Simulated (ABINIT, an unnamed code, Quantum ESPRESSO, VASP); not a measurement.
One structure in several programs: Tc3Ni (P6_3/mmc, 8 atoms in the cell)

Self-consistent single point.

```xyz
8
Lattice="5.4168 0.0000 0.0000 -2.7084 4.6911 0.0000 0.0000 0.0000 4.3720" Properties=species:S:1:pos:R:3 pbc="T T T"
Ni     2.7084     1.5637     1.0930
Ni     0.0000     3.1274     3.2790
Tc     2.7084     3.1344     3.2790
Tc     0.0000     1.5567     1.0930
Tc    -1.3603     3.9127     1.0930
Tc     4.0686     0.7783     3.2790
Tc     1.3481     0.7783     3.2790
Tc     1.3603     3.9127     1.0930
```

All programs got the same cell, k-point mesh and kind of occupations (in the unnamed code's words: kpoints.mp_grid.grid = 5 5 5; scf.occupations.method = gaussian; scf.occupations.width = 0.0147 Ry); potentials, basis and cutoffs are each program's usual ones.

```tsv
code	model	pressure (GPa)	largest force (eV/Å)	cutoff
Quantum ESPRESSO	LDA (PZ), GBRV 1.5 ultrasoft (LDA) pseudopotentials	-23.51	0.189	50 Ry
VASP	LDA (PZ), VASP's LDA PAW potentials (set 64)	-24.25	0.197	300 eV
unnamed code	LDA (PW92), PAW files	-23.18	0.185	36.7 Ry
ABINIT	LDA (PW92), norm-conserving pseudopotentials (PseudoDojo nc-sr-04 LDA standard)	-22.96	0.176	49 Ha
```

The spread over the programs that give each value: pressure within 1.29 GPa; largest force within 0.021 eV/Å.

The starting cell comes from a database of computed structures (which also holds hypothetical and non-ambient phases and stackings), without a prior relaxation at this level. Its lattice was rescaled by a random factor within 2.5 % of one. On the unnamed code's run: Spin polarisation is off. In the base run, with a pressure of about -23 GPa the cell is away from its equilibrium volume at this level. The cutoff lies below the one recommended for these files.

Q: Why do the programs differ, and what cannot be compared?

A: Differences of this kind can come from the potentials, where these differ, and from what each basis and cutoff leave unconverged. The valence holds different numbers of electrons (Quantum ESPRESSO 126, VASP 98, the unnamed code 126, ABINIT 126). The zero of total energies and Fermi levels follows the potentials and each program's conventions, so they are not compared here. The unnamed code's pressure is given at a fixed set of plane waves, as the other plane-wave codes print theirs; with its correction for the finite basis it is -23.11 GPa. The unnamed code's PAW files were made for another functional than the LDA used here, which can add to its differences. The same LDA comes in different parametrisations, which differ slightly.

VASP's run is marked for a possible Pulay error in its stress at this cutoff; no cutoff test was made.

Left out of this page: Elk (unsound by tests on forces, stress, charge or solver warnings); FLEUR (not drawn, or without a comparable value); SIESTA (failed or unconverged).

Keys are those of the unnamed code.
